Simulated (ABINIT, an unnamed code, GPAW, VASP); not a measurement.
TiB2 (P1, 3 atoms in the cell) computed with different codes at matched settings

Self-consistent single point.

```xyz
3
Lattice="1.5150 -2.6241 0.0000 1.5150 2.6241 0.0000 0.0000 0.0000 3.2300" Properties=species:S:1:pos:R:3 pbc="T T T"
Ti    -0.0168     0.0199     0.0114
B      1.4997     0.8342     1.5472
B      1.5470    -0.8541     1.6714
```

All programs got the same cell, k-point mesh and kind of occupations (in the unnamed code's words: kpoints.mp_grid.grid = 8 8 7; scf.occupations.method = gaussian; scf.occupations.width = 0.2 eV); potentials, basis and cutoffs are each program's usual ones.

```csv
code,model,pressure (GPa),largest force (eV/Å),cutoff
unnamed code,"PBE, default PAW files",0.85,1.532,default
GPAW,"PBE, GPAW PAW datasets PBE (gpaw-data 1.0.1)",–,1.539,900 eV
ABINIT,"PBE, norm-conserving pseudopotentials (PseudoDojo nc-sr-05 PBE standard)",0.95,1.538,42 Ha
VASP,"PBE, VASP's PBE PAW potentials (set 64)",0.96,1.539,400 eV
```

Size of the force on each atom (eV/Å): Sizes of forces hide their directions.

```
code      Ti1     B2     B3
------  -----  -----  -----
unnamed  0.587  1.532  1.275
GPAW    0.589  1.539  1.280
ABINIT  0.588  1.538  1.279
VASP    0.589  1.539  1.280
```

A dash marks a value that a program does not give, or that is left out as unsure.

The spread over the programs that give each value: pressure within 0.11 GPa; largest force within 0.007 eV/Å.

The starting cell has typed, rounded lattice constants, without a prior relaxation at this level. Its atoms were displaced at random from the sites of space group no. 191. On the unnamed code's run: Spin polarisation is off. In the base run, forces exceed 1 eV/Å.

**Question.** Why do the programs differ, and what cannot be compared?

**Answer.** Differences of this kind can come from the potentials, where these differ, and from what each basis and cutoff leave unconverged. The zero of total energies and Fermi levels follows the potentials and each program's conventions, so they are not compared here. The unnamed code's pressure is given at a fixed set of plane waves, as the other plane-wave codes print theirs; with its correction for the finite basis it is 1.07 GPa (the shift of 0.22 GPa shows how far the cutoff is from converged). The pressure of GPAW is left out: its cutoff lies under the one at which its stress was checked.

VASP's run is marked for a possible Pulay error in its stress at this cutoff; no cutoff test was made.

Left out of this page: Quantum ESPRESSO, CP2K, FLEUR and SIESTA (not drawn, or without a comparable value).

The unnamed code is a first-principles code.

Keys are those of the unnamed code.
